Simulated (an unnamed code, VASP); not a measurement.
# BaH2: VASP beside the unnamed code, part 3 of 3

Wanted: the spread between two codes on one cell, functional and k mesh. The cell is generated by rule, not measured, and may not be a known phase. The cell is taken from a series of VASP runs on this material, whose earlier steps may have relaxed, scaled or displaced it; both programs get it as it stands.

VASP 6.6.1 and the unnamed code.

So far. Step 7 (VASP: band structure, PBEsol, spin-orbit coupling): The run ends at a pressure of 3.94 GPa, with forces up to 0.0027 eV/Å. Step 10 (VASP: band structure, PBEsol): The run ends at a pressure of 4.09 GPa, with forces up to 0.0022 eV/Å.

The structure was built from a prototype and need not be the compound's stable phase.

### 11. The unnamed code: band structure, PBEsol

Level of this step: the unnamed code beside VASP: Kohn-Sham DFT, plane waves, PBEsol (unnamed code).

The same cell, functional, mesh and smearing now go to the unnamed code, which takes its cutoff from its data sets.

The cell is taken from a series of VASP runs on this material, whose earlier steps may have relaxed, scaled or displaced it; both programs get it as it stands.

input.yaml reads:

```yaml
crystal:
  lattice:
    - [3.889087998, 0.0, 0.0]
    - [-1.944543999, 3.351208758, 0.0]
    - [0.0, 0.0, 6.07543]
  atoms:
    - { symbol: Ba, position: [0.0, 0.0, 0.0] }
    - { symbol: H, position: [0.3342376939, 0.6684753887, 0.1942305441] }
    - { symbol: H, position: [0.6657623061, 0.3315246113, 0.8057694559] }
hamiltonian:
  xc: pbesol
  pseudopotentials: { kind: paw }
kpoints:
  mp_grid: { grid: [8, 8, 6] }
  band_path:
    path:
      - [0.0, 0.0, 0.0]
      - [0.26734, -0.13367, 0.0]
      - [0.57923, -0.28962, 0.0]
      - [0.63468, -0.26734, 0.0]
      - [0.55612, -0.11139, 0.0]
      - [0.5, 0.0, 0.0]
      - [0.5, 0.0, 0.23333]
      - [0.5, 0.0, 0.46667]
      - [0.5, 0.0, 0.5]
      - [0.54489, -0.08911, 0.5]
      - [0.62345, -0.24506, 0.5]
      - [0.62379, -0.31189, 0.5]
      - [0.31189, -0.15595, 0.5]
      - [0.0, 0.0, 0.5]
      - [0.0, 0.0, 0.33333]
      - [0.0, 0.0, 0.1]
      - [0.0, 0.06667, 0.0]
      - [0.0, 0.3, 0.0]
      - [0.0, 0.5, 0.0]
      - [0.13266, 0.43367, 0.0]
      - [0.28743, 0.35628, 0.0]
      - [0.33165, 0.33417, 0.1]
      - [0.33165, 0.33417, 0.33333]
      - [0.33165, 0.33417, 0.5]
      - [0.17688, 0.41156, 0.5]
      - [0.02211, 0.48894, 0.5]
      - [0.0, 0.5, 0.5]
      - [0.0, 0.5, 0.36667]
      - [0.0, 0.5, 0.13333]
      - [0.0, 0.03333, 0.5]
      - [0.0, 0.26667, 0.5]
      - [0.0, 0.5, 0.5]
    npoints: 1
scf:
  occupations: { method: gaussian, width: 0.02 }
  n_extra_bands: 7
output:
  forces: true
  stress: true
  eigenvalues: true
```

Started as:

```bash
dft run input.yaml --threads 2 --pin off --max-ram 4608MiB --backend cpu --events-out ev --progress --plain --runs-dir out
```

Numbers of over 12 decimals in the logs are rounded to 6 here.

What it wrote:

```text
[...]
Crystal: 3 atoms, lattice volume = 79.182 Å³
Basis set: ecut = 420 eV, 1537 PW (Γ), exchange–correlation on 54×54×90 points (8 copies of the dense FFT grid, shifted against one another)
Bands: 13, of which v1, the nominal top of the filled ones, is band 6 counted from 1 (5 counted from 0)
Symmetry: 4 space group operations
[...]
k-points: 114 of 384
[...]
k-point 0: bands = [... 2 lower, -8.9996, -8.9958, -0.5173, 2.1523, 4.3505, 6.1970, 6.2666, 8.5301, ... 3 higher]
  k-point 1: bands = [... 2 lower, -8.9996, -8.9957, -0.4671, 2.0281, 4.5901, 6.2003, 6.2699, 8.1569, ... 3 higher]
  k-point 2: bands = [... 2 lower, -8.9994, -8.9956, -0.3574, 1.7994, 5.1824, 6.2069, 6.2766, 7.2741, ... 3 higher]
  k-point 113: bands = [... 2 lower, -9.6059, -9.4722, 0.7742, 1.6015, 4.9390, 5.9913, 7.4354, 8.5678, ... 3 higher]
[key lines of the parts left out:]
SCF converged after 6 iterations
Free energy (F): -5894.377613 eV
Fermi energy:    3.181384 eV
P = ⅓ Tr σ = 3.6465 GPa (36.465 kbar)
```

Run time: 8.6 s. Hardware: 2 threads of Arm Neoverse N1, shared host; peak memory 0.38 GiB.

### 12. Side by side

The two programs side by side:

```
                     quantity  unnamed  VASP  difference
               pressure (GPa)    3.65   4.09       -0.44
gap over the path points (eV)   1.474  1.375      +0.099
```

Levels at points of the path, from each program's valence-band top (eV; 2 filled, then empty):

```
k (reciprocal lattice)                     unnamed                        VASP
     0.000 0.000 0.000  -2.96 -0.29 1.91 3.75 3.82  -3.05 -0.24 1.82 3.65 3.72
    0.267 -0.134 0.000  -1.95 -1.14 2.65 3.02 4.94  -2.02 -1.16 2.59 2.97 5.01
    0.579 -0.290 0.000  -1.45 -0.95 2.89 3.45 4.20  -1.51 -1.00 2.81 3.40 4.12
    0.635 -0.267 0.000  -1.46 -0.92 2.84 3.57 4.19  -1.52 -0.96 2.76 3.51 4.11
    0.556 -0.111 0.000  -2.12 -0.30 1.91 3.89 4.58  -2.20 -0.32 1.82 3.81 4.56
     0.500 0.000 0.000  -2.32 -0.13 1.69 3.80 5.36  -2.39 -0.14 1.59 3.71 5.26
     0.500 0.000 0.233  -2.34 -0.08 1.60 4.12 5.29  -2.42 -0.08 1.50 4.04 5.19
     0.500 0.000 0.467  -2.37 -0.01 1.48 4.95 5.21  -2.45 -0.01 1.38 4.87 5.12
     0.500 0.000 0.500   -2.37 0.00 1.47 5.01 5.21  -2.45 -0.01 1.38 4.92 5.12
    0.545 -0.089 0.500  -2.25 -0.14 1.63 4.66 5.06  -2.32 -0.15 1.53 4.61 4.96
```

At this near-relaxed geometry the largest component of a force difference is 61 meV/Å. Among the levels compared at these points, filled levels agree within 87 meV and empty ones within 100 meV.

### 13. What the set-up changes

Further runs change the set-up of one program: the unnamed code's method, potentials or start, or VASP's data sets, cutoff or form of LDA. The table gives the unnamed code less VASP for each quantity, since a change that brings one quantity closer may part another.

```
                                       run  r.m.s. force difference (meV/Å)  pressure (GPa)  gap over the path points (eV)
                                  as above                               29           -0.44                          0.099
                      cores kept as stored                               28           -0.43                          0.096
        unnamed's all-electron LAPW method                               29           -0.44                          0.100
  the unnamed code's larger PAW set (cutoff 1000 eV)                               29           -0.44                           0.10
norm-conserving potentials (cutoff 980 eV)                               31           -0.47                           0.10
```

Wall times of the further runs, in the table's order: the unnamed code 8.6 s, the unnamed code 29 s, the unnamed code 32 s and the unnamed code 29 s, on 2 threads of Arm Neoverse N1, shared host.

### 14. What came out

| Quantity | Value |
| --- | --- |
| r.m.s. force difference (single point, PBEsol) | 29 meV/Å |
| difference in gap on the k mesh (single point, PBEsol) | 0.096 eV |
| r.m.s. force difference (band structure, PBEsol, spin-orbit coupling) | 28 meV/Å |
| difference in gap over the path points (band structure, PBEsol, spin-orbit coupling) | 0.11 eV |
| r.m.s. force difference (band structure, PBEsol) | 29 meV/Å |
| difference in gap over the path points (band structure, PBEsol) | 0.099 eV |

What this shows: The r.m.s. force difference is 29 meV/Å (band structure, PBEsol), beyond the 12 meV/Å picked in this series as the mark of a large difference. By the marks of this series, far apart in the single point, PBEsol pair: the r.m.s. force difference, 29 meV/Å and the difference in gap on the k mesh, 0.096 eV. For single point, PBEsol, no further run moves any of the tabulated differences by more than a quarter of its size. For band structure, PBEsol, spin-orbit coupling, no further run moves any of the tabulated differences by more than a quarter of its size. For band structure, PBEsol, no further run moves any of the tabulated differences by more than a quarter of its size. 5 further runs of this series are not shown here. Such differences can come from data sets, numerical settings and the points named under the comparisons, not from the functional's error against experiment.

[Lines on the potential files, build, host, timing and source positions are cut from VASP's logs without a mark.]

[Logs are printed without paths, hosts, clocks, repeated set-up lines and the standing remarks that a program may print on its own settings, such as how far it seeks lower states.]

[Hosts, paths, dates, database ids (printed as entryN), source tags and the programs' standing remarks are cut or masked in the printed files.]
